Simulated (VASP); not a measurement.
Wanted: the native input for a VASP 6.6.1 run.

```yaml
Task: single point
Functional: PBE
Potentials_or_basis: VASP PAW PBE potentials, release 64 (Pb_d, Sb, O, Cl)
Cutoff: 520 eV
k_mesh: 3 × 3 × 1
Occupations: fermi-dirac, width 0.05 eV
Spin: no spin polarisation
Dipole_correction: no
Further_INCAR_settings: ALGO = Fast; EDIFF = 1e-06; NBANDS = 49
```

The structure of SbPbClO2 lies in POSCAR:

```
SbPbClO2
1.0
   -5.7648810000      0.0000000000      0.0000000000
    0.0372670000      5.5591820000      0.0000000000
    0.0000000000      0.0000000000    -15.7763430000
Pb Sb O Cl
2 2 4 2
Direct
    0.3132663090      0.2438079919      0.7617529614
    0.3242243377      0.6929380977      0.9390679450
    0.8219157157      0.2825903163      0.9123107934
    0.8631104775      0.7926635609      0.7946085477
    0.5574217501      0.0138475409      0.8794039912
    0.1100306129      0.5228859210      0.8463179965
    0.0648094896      0.0251159253      0.8555836419
    0.6210495213      0.5397425377      0.8788162124
    0.8155549029      0.3238512429      0.6586184770
    0.2745309046      0.7325514797      0.6503957856
```

The cell was built by a generator and needn't be a form met in nature.

One way to write it, as run:

INCAR

```
SYSTEM = SbPbClO2
PREC = Accurate ; ENCUT = 520
EDIFF = 1E-6 ; ISMEAR = -1
SIGMA = 0.05 ; LREAL = .FALSE.
LASPH = .TRUE. ; NELM = 100
ALGO = Fast ; ISIF = 2
LWAVE = .FALSE. ; LCHARG = .FALSE.
GGA = PE ; NBANDS = 49
```

KPOINTS

```
regular mesh
0
G
  3 3 1
  0 0 0
```

Potentials or basis: VASP PAW PBE potentials, release 64 (Pb_d, Sb, O, Cl).

Run with:

```bash
$ cat potpaw_PBE.64/Pb_d/POTCAR potpaw_PBE.64/Sb/POTCAR potpaw_PBE.64/O/POTCAR potpaw_PBE.64/Cl/POTCAR > POTCAR
$ mpirun -np 1 vasp_std > vasp.out
```

It gave:

```json
{
 "Largest force": "2.984 eV/Å",
 "Band gap on the k mesh": "0.64 eV, indirect (least direct gap 0.74 eV)"
}
```

Caveat: spin-orbit coupling is left out, which as a rule narrows the gap of such compounds by several tenths of an eV.

It took 4.8 min on 1 thread of Intel(R) Xeon(R) Platinum 8488C (Sapphire Rapids) (shared host), peak memory 0.6 GiB.
